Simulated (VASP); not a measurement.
The cell holds one WSe2 (2H layered) bilayer, with vacuum along c. Ionisation potential and electron affinity count from the cell's own band edges, surface states included.

```
WSe2
1.0
    3.27307     0.00000     0.00000
   -1.63654     2.83456     0.00000
    0.00000     0.00000    26.34770
W Se
2 4
Cartesian
  1.63654   0.94485   9.86661
  0.00000   1.88971  16.48109
  0.00000   1.88971  11.54325
  0.00000   1.88971   8.19197
  1.63654   0.94485  18.15573
  1.63654   0.94485  14.80445
```

The numbers are results of PBEsol GGA, VASP's PBE PAW potentials (set 64) (plane waves; VASP), not measurements. Spin–orbit coupling, which splits the valence band of WSe2 strongly at K and so lowers the ionisation potential, is left out. Run with 400 eV cut-off, 12×12×1 Γ-centred mesh, Gaussian smearing of 0.050 eV, potentials W_sv Se.

Q: Predict its ionisation potential and electron affinity.

A: 
```
Item                                           Value
----------------------------------------  ----------
ionisation potential                         5.10 eV
electron affinity                            3.68 eV
```

The cell is a sheet with vacuum, built from WSe2 (2H layered).
